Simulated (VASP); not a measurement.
Level of theory: r2SCAN meta-GGA, VASP's PBE PAW potentials (set 64) (plane waves; VASP 6.6.1).

A VASP calculation is set up with these files.

### POSCAR
```
Ru
1
    0.0000000000     2.7072269609     2.7072269609
    2.7072269609     0.0000000000     2.7072269609
    2.7072269609     2.7072269609     0.0000000000
Ru
2
Direct
  0.7500000000   0.7500000000   0.7500000000
  0.5000000000   0.5000000000   0.5000000000
```

### KPOINTS
```
Automatic mesh
0
Gamma
  11 11 11
0 0 0
```

### INCAR
```
ALGO = Normal
EDIFF = 1E-6
EDIFFG = -0.01
ENCUT = 400
IBRION = 2
ISIF = 3
ISMEAR = 1
LASPH = .TRUE.
LCHARG = .FALSE.
LMAXMIX = 4
LMIXTAU = .TRUE.
LREAL = .FALSE.
LWAVE = .FALSE.
METAGGA = R2SCAN
NELM = 100
NSW = 60
PREC = Accurate
SIGMA = 0.1
SYSTEM = Ru
```

POTCAR, in this order: Ru_pv (PBE.64 set). Program: vasp_std.

Question: Predict the energy per atom (σ→0) and band gap (on the k-mesh).

Answer: 
The energy per atom (σ→0) is -24.268 eV/atom and the band gap (on the k-mesh) is none (metal, semimetal or under 0.01 eV).

**OSZICAR**
```
...
DAV:   2    -0.485365446410E+02    0.17008E-02   -0.74980E-03  2070   0.761E-01    0.407E-02
DAV:   3    -0.485365904478E+02   -0.45807E-04   -0.97589E-05  2090   0.887E-02    0.247E-02
DAV:   4    -0.485365945291E+02   -0.40813E-05   -0.70979E-05  2128   0.548E-02    0.134E-02
DAV:   5    -0.485365930254E+02    0.15037E-05   -0.53554E-05  2048   0.553E-02    0.291E-03
DAV:   6    -0.485366163414E+02   -0.23316E-04   -0.19214E-05  2048   0.299E-02    0.217E-03
DAV:   7    -0.485366148401E+02    0.15013E-05   -0.37716E-07  1078   0.526E-03    0.478E-04
DAV:   8    -0.485366150679E+02   -0.22777E-06   -0.26370E-07  1042   0.392E-03
   3 F= -.48536615E+02 E0= -.48536292E+02  d E =-.165485E-04
```

The structure was generated: Ru was put into the diamond type (Fd-3m), which need not be its known phase. This run relaxes it without spin polarisation, so magnetic states aren't tried. Symmetry was kept, so distortions that lower it aren't found. The start is the result of an earlier pass.
